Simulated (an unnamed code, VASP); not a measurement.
**Cross-check of CF (F-CC-F chair bilayer, AB) between VASP and the unnamed code**

One calculation is typed for both programs; each brings its own data sets. How far apart do they land? Of the first pair: The structure shown is the start of the unnamed-code relaxation below; VASP solves that cell, so the two are compared at the walk's first step.

Calculated with the unnamed code; plane waves, with VASP 6.6.1 beside it; PBE with D3(BJ).

## Step 1: Set-up

The cell holds 8 atoms: 4 F and 4 C. Cell: a = 2.508 Å, b = 2.508 Å, c = 41.867 Å, α = 90.0°, β = 90.0°, γ = 120.0°. Vacuum lies along c. The height across the vacuum is the one that the program set for its solve, not the one typed.

Structure file:

```cif
data_structure
_symmetry_space_group_name_H-M 'P 1'
_symmetry_Int_Tables_number 1
_cell_length_a 2.5080
_cell_length_b 2.5080
_cell_length_c 41.8667
_cell_angle_alpha 90.000
_cell_angle_beta 90.000
_cell_angle_gamma 120.000
_cell_volume 228.06
loop_
_atom_site_label
_atom_site_type_symbol
_atom_site_fract_x
_atom_site_fract_y
_atom_site_fract_z
_atom_site_occupancy
F1 F 0.66667 0.33333 0.21497 1
F2 F 0.33333 0.66667 0.29061 1
F3 F 0.00000 0.00000 0.35510 1
F4 F 0.66667 0.33333 0.43073 1
C5 C 0.66667 0.33333 0.24674 1
C6 C 0.33333 0.66667 0.25884 1
C7 C 0.00000 0.00000 0.38686 1
C8 C 0.66667 0.33333 0.39896 1
```

## Step 2: unnamed code: relaxation, PBE with D3(BJ)

The unnamed code runs on its default PAW (the set named soft_2) files.

The two programs are compared at the cell with which this relaxation starts, whose forces are those of its first step.

The input, input.yaml:

```yaml
crystal:
  lattice:
    - [2.508, 0.0, 0.0]
    - [-1.254, 2.1719917127, 0.0]
    - [0.0, 0.0, 27.0333333333]
  atoms:
    - { symbol: F, position: [0.6666666667, 0.3333333333, 0.3329223181] }
    - { symbol: C, position: [0.6666666667, 0.3333333333, 0.3821208385] }
    - { symbol: C, position: [0.3333333333, 0.6666666667, 0.4008631319] }
    - { symbol: F, position: [0.3333333333, 0.6666666667, 0.4500616523] }
    - { symbol: F, position: [0.0, 0.0, 0.5499383477] }
    - { symbol: C, position: [0.0, 0.0, 0.5991368681] }
    - { symbol: C, position: [0.6666666667, 0.3333333333, 0.6178791615] }
    - { symbol: F, position: [0.6666666667, 0.3333333333, 0.6670776819] }
  periodic: [true, true, false]
kpoints:
  mp_grid: { grid: [18, 18, 1] }
hamiltonian:
  xc: pbe
  dispersion: d3bj
scf:
  occupations: { method: fermi_dirac, width: 0.05 }
  convergence: { dr2_threshold: 1.0e-09 }
relax:
  f_tol: 0.004
  max_steps: 90
  cell: {}
output:
  write_potential: true
  write_density: true
  volumetric_format: npy
```

Started as:

```bash
$ dft run input.yaml --threads 4 --pin off --max-ram 6144MiB --backend cpu --events-out ev --progress --plain --runs-dir out
```

Numbers of over 12 decimals in the logs are rounded to 6 here.

The program printed:

```text
Warning: crystal.periodic: the lattice vector that does not repeat stood 0.000° off the slab's normal, 27.033 Å along it as the deck builds it. The run solves the slab on a vector along the normal, 41.867 Å long, with every atom where it was (on the deck's vector they left 18.00 Å outside them, and the widest stretch free of ions among them is 2.70 Å). A fractional position that the run reports is one of the run's ce [...]
Warning: relax.cell: scf.convergence.dr2_threshold = 1e-9 eV is looser than the 2.20831122434e-10 eV advised for a relaxation that steers and ends on the stress (1e-10 eV for each atom of the cell: 8, times the square of relax.cell.stress_2d_tol = 0.05 N/m over 19.0 Å (the atoms' height at the walk's start and 5 Å past either face), 2.627e-2 GPa, over a crystal's default 0.05). What an SCF threshold leaves in a stress goes as its square root, and in the free energy as the threshold itself, and one threshold admits the most on a small cell: [figures from the program's tests cut] Set scf.convergence.dr2_threshold to 2.20831122434e-10 eV or tighter. [rest of the remark cut]
crystal.periodic: the lattice vector that does not repeat stood 0.000° off the slab's normal, 27.033 Å along it as the deck builds it. The run solves the slab on a vector along the normal, 41.867 Å long, with every atom where it was (on the deck's vector they left 18.00 Å outside them, and the widest stretch free of ions among them is 2.70 Å). A fractional position that the run reports is one of the run's cell, which [...]
Engine: dft, aarch64-unknown-linux-gnu
Pseudopotentials: kind: paw
Pseudopotential: F, paw, valence charge 7, recommended cutoff 420 eV (normal), F.paw
Pseudopotential: C, paw, valence charge 4, recommended cutoff 420 eV (normal), C.paw
Functional definition: PBE
  parameter kappa = 0.804
  parameter beta = 0.066725
[...]
SCF iter   5: F=—  HF=-4233.268581 eV  |F-HF|=—  |Δ(HF+E_count)|=   3.04e-9  Δρ=1.03e-6  dr2=1.37e-9  ethr=3.37e-11  ⟨swp⟩=3.4  Hψ=2272  notcnv=0
SCF iter   6: F=-4233.268581 eV  HF=-4233.268581 eV  |F-HF|=3.82e-11  |Δ(HF+E_count)|=  2.33e-10  Δρ=2.78e-7  dr2=8.52e-11  ethr=2.27e-12  ⟨swp⟩=10.2  Hψ=7769  notcnv=0
SCF 11 converged in 6 iterations: F = -4233.268581 eV  dr2 = 8.52e-11
relax step  11: F+E_penalty+E_count = -4233.26858087 eV  Δ(F+E_penalty+E_count) = +1.014e-4 eV  max|allowed force component| = 4.286e-5 eV/Å  Δτ_max = 0.0002 Å  P = +0.000 N/m  Ω = 244.697 Å³  energy of the carried Pulay correction = -1.034e-4 eV  fix = [c, alpha, beta]  reactions: c +0.000 N/m  (6 SCF iters, accepted)
iter 1 solved again at ethr=2.18e-7 eV; its pass at ethr=3.10e-3 eV (dr2=9.60e-5 eV) is discarded
SCF iter   1: F=—  HF=-4233.268538 eV  |F-HF|=—  |Δ(HF+E_count)|=         —  Δρ=2.73e-6  dr2=2.90e-9  ethr=2.18e-7  ⟨swp⟩=5.7  Hψ=13075  notcnv=0
eigensolver tolerance schedule: the retry pair's looser diagonalisation over-reported the residual by 33137.81 of it (diagonalisation noise at an unbounded share of the residual, at the tolerance the schedule requests for it); recorded, not acted on — ethr = c·dr2/N_el stays at c = 1.0e-1
preconditioner: auto → Resta (q_TF=auto, 2.050 Å⁻¹)  ε∞=1.7  [insulator: Δε(μ)=3.089 eV  Ē_g=18.432 eV  σ=0.050 eV  W_gap=1.00  n_scr=26 (ndim 8)  ℏωp=15.7 eV  f_vac=0.722  D(μ)=0.00/eV (n_scr^D=0)  ε∞_Penn≈1.7  vacuum switching on, ρ_ref=2.5e-2 e/Å³]
SCF iter   2: F=—  HF=-4233.268726 eV  |F-HF|=—  |Δ(HF+E_count)|=   1.87e-4  Δρ=1.13e-6  dr2=6.73e-10  ethr=2.27e-12  ⟨swp⟩=17.8  Hψ=13430  notcnv=0
SCF iter   3: F=-4233.268726 eV  HF=-4233.268726 eV  |F-HF|=2.55e-10  |Δ(HF+E_count)|=  7.84e-10  Δρ=5.58e-7  dr2=1.45e-10  ethr=1.53e-12  ⟨swp⟩=7.3  Hψ=7415  notcnv=0
SCF 12 converged in 3 iterations: F = -4233.268726 eV  dr2 = 1.45e-10
relax step  12: F+E_penalty+E_count = -4233.26872571 eV  Δ(F+E_penalty+E_count) = -1.448e-4 eV  max|allowed force component| = 4.678e-5 eV/Å  Δτ_max = 0.0000 Å  P = +0.003 N/m  Ω = 244.697 Å³  fix = [c, alpha, beta]  reactions: c +0.000 N/m  stress off target by 2.67e-3 N/m on what of the cell is left free  SCF on the basis re-selected at this cell (its energy is not comparable with the rows above)  (3 SCF iters)
basis re-selected at this cell: Δ(F+E_penalty+E_count) = -1.448e-4 eV, ΔP = +0.002 N/m vs the last step (what re-selecting the basis moved, of the pressure what is left beyond the Pulay correction that the steps carried, after the strain that the cell walked since its last selection, with what the two solves' SCF thresholds leave and, on support functions, any second-order correction that the steps lacked; it is no m [...]
WARN: The output density's exchange-correlation potential varies sharply where the density is thin. Do not read a vacuum level from v_tot or v_xc, or from such a field of the output density. On a cell that repeats whose density bears no net charge and no dipole along the vacuum's axis use v_es (v_loc + v_h of the components); under efield.dipole_correction with no amplitude use v_es + v_field, which holds any externa [...]
SCF converged after 3 iterations
Free energy (F): -4233.268726 eV
Harris-Foulkes:  -4233.268726 eV  (|F-HF|=2.55e-10)
Internal energy: -4233.268726 eV  (E = F + TS)
E sigma→0 (E₀):  -4233.268726 eV
Fermi energy:    -6.105049 eV
--- Per-component energies (eV) ---
  E_band       = -764.584284
  E_kinetic    = 1183.140217
  E_local      = -203837.876363  (includes V_loc(G=0)·N_el)
  E_nonlocal   = 399.048092
  E_hartree    = 101211.769912
  E_xc         = -508.206393
  E_vxc        = -643.417998  (∫ρ·V_xc dr)
  E_paw        = -1197.472663  (= ΣΔE_a)
  E_vpaw       = -289.025401  (= ΣTr[D̂ρ^β])
  E_aug_tail   = 0.008268  (compensation charges beyond the density's cutoff)
  E_ewald      = 98516.965320
  E_disp       = -0.645116  (pairwise vdW)
  E_smearing   = -0.000000  (= −TS)
  E_closure    = -0.000000  (closes the sum)
  Σ components = -4233.268726   (vs F -4233.268726, Δ=0.00e0)
--- Forces (eV/Å), atoms counted from 1 ---
  atom   1  F     -0.00000000     0.00000000     0.00001509
  atom   2  C      0.00000000    -0.00000000    -0.00003992
  atom   3  C      0.00000000     0.00000000     0.00004678
  atom   4  F      0.00000000    -0.00000000    -0.00004635
  atom   5  F     -0.00000000     0.00000000     0.00004635
  atom   6  C      0.00000000    -0.00000000    -0.00004678
  atom   7  C      0.00000000     0.00000000     0.00003992
  atom   8  F      0.00000000    -0.00000000    -0.00001509
  max |Σ_I F_I| component: 2.31e-18 eV/Å
--- 2D stress c σ (N/m, compression-positive) ---
        0.002671       0.000000      -0.000000
        0.000000       0.002671       0.000000
       -0.000000       0.000000       0.000000
  P = ½ c Tr σ = 0.0027 N/m
--- Band table (eV; the first three rows and the last of 37) ---
  k-point 0: bands = ["-33.3084", "-33.2857", "-32.8105", "-32.7836", "-24.0502", "-24.0142", "-16.8903", "-16.6531", "-13.9189", "-13.6145", "-11.9564", "-11.9564", "-11.9511", "-11.9511", "-10.8078", "-10.8078", "-10.7974", "-10.7974", "-7.6995", "-7.6995", "-7.6920", "-7.6920", "-4.6027", "-4.3321", "-0.2919", "-0.2919", "-0.2904", "-0.2904", "-0.2334", "-0.2233"]
  k-point 1: bands = ["-33.2808", "-33.2583", "-32.7905", "-32.7640", "-24.0022", "-23.9669", "-16.8633", "-16.6290", "-13.9394", "-13.6393", "-12.1676", "-12.1628", "-12.0244", "-12.0186", "-10.8637", "-10.8514", "-10.8194", "-10.8081", "-7.9194", "-7.9122", "-7.7772", "-7.7692", "-4.4243", "-4.1518", "-0.2772", "-0.2691", "-0.1214", "-0.1125", "-0.0829", "-0.0806"]
  k-point 2: bands = ["-33.2004", "-33.1785", "-32.7326", "-32.7072", "-23.8583", "-23.8253", "-16.7860", "-16.5606", "-14.0073", "-13.7214", "-12.7462", "-12.7342", "-12.2145", "-12.2082", "-11.0249", "-11.0074", "-10.8551", "-10.8417", "-8.4583", "-8.4522", "-7.9772", "-7.9676", "-4.0067", "-3.7416", "-0.2248 (-0.2249°)", "-0.1939 (-0.1939°)", "0.1707 (0.1622°)", "0.1931 (0.1832°)", "0.4942", "0.4975"]
  k-point 36: bands = ["-32.0886", "-32.0886", "-32.0789", "-32.0789", "-19.3695", "-19.3689", "-19.3689", "-19.3671", "-17.0405", "-17.0405", "-14.8560", "-14.8560", "-14.8546", "-14.8412", "-12.7384", "-12.7384", "-11.4314", "-11.3653", "-11.3653", "-11.3096", "-10.6965", "-10.6965", "1.2516", "1.2563", "1.2563", "1.2633", "3.2896", "3.2896", "4.7636", "4.8237"]
  ° read free of the cell's end (the report's vacuum.weakly_bound_levels)
--- Relaxed structure (9 steps of the walk, 9 accepted, 3 SCFs on fresh bases) ---
  F+E_penalty+E_count = -4233.26872571 eV   max|allowed force component| = 4.678e-5 eV/Å   (the final SCF, on the basis selected at the relaxed cell)
  cell:  # Å, volume = 244.6967 Å³
    - [2.597853, 0, 0]
    - [-1.298926, 2.249807, 0]
    - [0, 0, 41.866667]
  atoms:
    - { symbol: F, position: [0.666667, 0.333333, 0.213282] }
    - { symbol: C, position: [0.666667, 0.333333, 0.246040] }
    - { symbol: C, position: [0.333333, 0.666667, 0.257795] }
    - { symbol: F, position: [0.333333, 0.666667, 0.290545] }
    - { symbol: F, position: [2.312964634097203e-18, 1.387778780943007e-17, 0.355155] }
    - { symbol: C, position: [2.3129646340972315e-18, 1.3877787809430075e-17, 0.387906] }
    - { symbol: C, position: [0.666667, 0.333333, 0.399661] }
    - { symbol: F, position: [0.666667, 0.333333, 0.432418] }
```

Run time: 3.5 min. Hardware: 4 threads of Arm Neoverse N1, shared host.

In the SCF lines HF is the Harris–Foulkes energy and dr2 the Hartree energy of the density residual, in eV; the loop may stop once dr2 is under the threshold and the program's other checks hold. Hψ counts applications of the Hamiltonian.

(Continued in part 2 of 2.)

[Lines on the potential files, build, host, timing and source positions are cut from VASP's logs without a mark.]

[Logs are printed without paths, hosts, clocks, repeated set-up lines and the standing remarks that a program may print on its own settings, such as how far it seeks lower states.]

[Hosts, paths, dates, database ids (printed as entryN), source tags and the programs' standing remarks are cut or masked in the printed files.]

[VASP runs that did not converge can be left out without a line of their own.]
